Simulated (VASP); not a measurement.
All values below come from PBE GGA + U (Dudarev), VASP's PBE PAW potentials (set 64) (plane waves; VASP).

VASP input:

### POSCAR
```
MnSb
1.0
  2.0650000000  -3.5766850000   0.0000000000
  2.0650000000   3.5766850000   0.0000000000
  0.0000000000   0.0000000000   5.7900000000
Mn Sb
2 2
Cartesian
  0.0000000000   0.0000000000   2.8950000000
  0.0000000000   0.0000000000   0.0000000000
  2.0650000000   1.1922307178   1.4475000000
  2.0650000000  -1.1922307178   4.3425000000
```

KPOINTS:
```
Automatic mesh
0
Gamma
8 8 5
0 0 0
```

INCAR:
```
ALGO = Normal
EDIFF = 1E-6
ENCUT = 400
GGA = PE
ISIF = 2
ISMEAR = 1
ISPIN = 2
LASPH = T
LCHARG = F
LDAU = T
LDAUJ = 0 0
LDAUL = 2 -1
LDAUPRINT = 1
LDAUTYPE = 2
LDAUU = 5.0 0
LMAXMIX = 4
LORBIT = 10
LREAL = F
LWAVE = F
MAGMOM = 2*3.6 2*0.0
NELM = 100
PREC = Accurate
SIGMA = 0.1
SYSTEM = MnSb
```

POTCAR, in this order: Mn_pv Sb (PBE.64 set). Program: vasp_std.

The moments were started parallel, and other spin orders were not tried in this run. Unless said otherwise, spin-orbit coupling is left out, though it shifts the bands of the heavy elements here.

Q: Estimate the energy per atom (σ→0), cell moment, pressure, band gap (on the k-mesh).

A: 
```yaml
energy per atom (σ→0): -5.362 eV/atom
cell_moment: 8.15 μB
band gap (on the k-mesh): none (metal, semimetal or under 0.01 eV)
pressure: 97.1 kbar
```

**OSZICAR**
```
...
DAV:  10    -0.214475638835E+02   -0.64804E-02   -0.27237E-02  3552   0.168E+00    0.301E-01
DAV:  11    -0.214485430989E+02   -0.97922E-03   -0.25286E-03  3326   0.401E-01    0.147E-01
DAV:  12    -0.214485954235E+02   -0.52325E-04   -0.24113E-04  3658   0.153E-01    0.620E-02
DAV:  13    -0.214486398738E+02   -0.44450E-04   -0.82576E-05  3714   0.600E-02    0.299E-02
DAV:  14    -0.214486457340E+02   -0.58601E-05   -0.92330E-06  3466   0.270E-02    0.140E-02
DAV:  15    -0.214486446299E+02    0.11041E-05   -0.24142E-06  2720   0.109E-02    0.760E-03
DAV:  16    -0.214486447092E+02   -0.79299E-07   -0.14088E-06  2588   0.790E-03
   1 F= -.21448645E+02 E0= -.21449065E+02  d E =0.126051E-02  mag=     8.1527
```

The compound is MnSb in the NiAs type structure. The cell was not relaxed at this level. The run is one of a series of settings (LDAU = .TRUE., LDAUJ = 0 0, LDAUL = 2 -1, LDAUTYPE = 2, LDAUU = 5.0 0 against the base run), some of them coarse on purpose.
